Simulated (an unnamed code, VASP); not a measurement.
# One calculation of Si, two programs

Contents of INCAR:

```
SYSTEM = Si
ALGO     = Normal         ! electronic algorithm
EDIFF    = 1E-6           ! SCF threshold, eV
ENCUT    = 500            ! plane-wave cutoff, eV
GGA      = PE             ! functional
GGA_COMPAT= .False.      
ISIF     = 2              ! what is computed and relaxed
ISMEAR   = 0              ! smearing method
LASPH    = .True.         ! aspherical terms in the spheres
LCHARG   = .False.        ! write CHGCAR
LREAL    = .False.        ! projectors in reciprocal space
LWAVE    = .False.        ! write WAVECAR
NBANDS   = 11             ! bands
NELM     = 120            ! most SCF steps
PREC     = Accurate       ! precision mode
SIGMA    = 0.1            ! smearing width, eV
```

The input KPOINTS:

```
k-points
0
Gamma
  6 6 6
  0 0 0
```

File POSCAR:

```
Si
1.0
   -2.0209434600      2.0209434600      2.6714941200
    2.0209434600     -2.0209434600      2.6714941200
    2.0209434600      2.0209434600     -2.6714941200
Si
2
Direct
    0.7376283700      0.7376283700      0.0000000000
    0.2623716300      0.2623716300      0.0000000000
```

Input for the unnamed code:

```yaml
crystal:
  lattice:
    - [-2.02094346, 2.02094346, 2.67149412]
    - [2.02094346, -2.02094346, 2.67149412]
    - [2.02094346, 2.02094346, -2.67149412]
  atoms:
    - { symbol: Si, position: [0.73762837, 0.73762837, 0.0] }
    - { symbol: Si, position: [0.26237163, 0.26237163, 0.0] }
basis:
  ecutwfc: 420
kpoints:
  mp_grid: { grid: [6, 6, 6] }
hamiltonian:
  xc: pbe
scf:
  occupations: { method: gaussian, width: 0.1 }
  lower_state_search: "off"
output:
  forces: true
  stress: true
  eigenvalues: true
```

Alike in both runs: task single point; functional PBE; k mesh 6 × 6 × 6; occupations gaussian, width 0.1 eV; no spin polarisation.

```csv
,VASP,unnamed code
version,VASP 6.6.1,unnamed code
potentials or method,"VASP PAW PBE potentials, release 64 (Si), cutoff 500 eV","scalar-relativistic, plane waves, PAW"
valence electrons in the cell,8,8
```

```tsv
	VASP	unnamed code	unnamed code less VASP
gap on the k mesh at the Fermi level (eV)	none	none	-
pressure (GPa)	-14.3	-14.3	+0.02
traceless stress, the component that is largest in VASP (GPa)	1.50	1.50	+0.006
rms of the force components (eV/Å)	0.227	0.228	+0.0006
```

Atom by atom the forces differ by 0.001 eV/Å (rms over components). A gap of «none» marks a metal or a gap that the smearing closes. With one functional, cell and mesh, what is left measures potentials, basis and numerics.

The k mesh is coarse, so the values compare programs but aren't converged.

Run times:

|  | unnamed code | VASP |
| --- | --- | --- |
| wall time | 1.5 s | not given |
| run on | 1 thread | 1 core |
| processor | Arm Neoverse N1 | Intel Xeon 6975P-C |
| launch command | `dft run input.yaml --threads 1 --pin off --max-ram 2560MiB --backend cpu --events-out ev --progress --plain --runs-dir out` | `mpirun -np 1 vasp_std > vasp.out` |

Each time is that of a single run on a host shared with other jobs, which can slow it. A time includes anything else that the run computed. The unnamed code was a development build.
